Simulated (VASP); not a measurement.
Consider the following.

```
AlN
1.0
    5.01179     0.00000     0.00000
    0.00000     3.13023     0.00000
    0.00000     0.00000    25.94098
Al N
8 8
Direct
  0.00000   0.00000   0.67417
  0.50000   0.50000   0.63933
  0.00000   0.50000   0.56967
  0.50000   0.00000   0.53483
  0.00000   0.00000   0.46517
  0.50000   0.50000   0.43033
  0.00000   0.50000   0.36067
  0.50000   0.00000   0.32583
  0.38200   0.00000   0.67417
  0.88200   0.50000   0.63933
  0.38200   0.50000   0.56967
  0.88200   0.00000   0.53483
  0.38200   0.00000   0.46517
  0.88200   0.50000   0.43033
  0.38200   0.50000   0.36067
  0.88200   0.00000   0.32583
```

The numbers are results of PBE GGA, VASP's PBE PAW potentials (set 64) (plane waves; VASP), not measurements. Settings: PREC = Normal, EDIFF = 1E-5, 450 eV cut-off, 4×6×1 Γ-centred mesh, Gaussian smearing of 0.050 eV, potentials Al N.

At this cut-off the stress carries a Pulay error, which pulls relaxed volumes low.

The ions are relaxed. Which structure does the run end with?

```
AlN
1.0
    5.01179     0.00000     0.00000
    0.00000     3.13023     0.00000
    0.00000     0.00000    25.94098
Al N
8 8
Direct
  0.02537   0.00000   0.66380
  0.49284   0.50000   0.64274
  0.00109   0.50000   0.56792
  0.49739   0.00000   0.53577
  0.99739   0.00000   0.46423
  0.50109   0.50000   0.43208
  0.99284   0.50000   0.35726
  0.52537   0.00000   0.33620
  0.37648   0.00000   0.67255
  0.87444   0.50000   0.63958
  0.38051   0.50000   0.56961
  0.87988   0.00000   0.53472
  0.37988   0.00000   0.46528
  0.88051   0.50000   0.43039
  0.37444   0.50000   0.36042
  0.87648   0.00000   0.32745
```

How much energy does the relaxation gain?

The energy (σ→0) changes by -65.1 meV/atom, in 18 ionic steps.

```
step  E(σ→0) (eV)  max force (eV/Å)  pressure (GPa)  volume (Å³)
----  -----------  ----------------  --------------  -----------
1       -113.9223             2.675           -1.96       406.96
2       -114.7558             1.202           -0.71       406.96
3       -114.7791             1.192           -0.39       406.96
4       -114.8983             0.538           -0.14       406.96
5       -114.8985             0.511           -0.15       406.96
6       -114.9295             0.310            0.06       406.96
7       -114.9295             0.311            0.06       406.96
8       -114.9424             0.219            0.12       406.96
9       -114.9452             0.261            0.17       406.96
10      -114.9552             0.150            0.27       406.96
11      -114.9562             0.169            0.31       406.96
12      -114.9605             0.120            0.36       406.96
13      -114.9610             0.071            0.35       406.96
14      -114.9618             0.054            0.42       406.96
15      -114.9619             0.062            0.43       406.96
16      -114.9626             0.045            0.48       406.96
17      -114.9629             0.067            0.53       406.96
18      -114.9635             0.024            0.59       406.96
```

The cell is a thin slab with vacuum, built from AlN (wurtzite): (100) face.
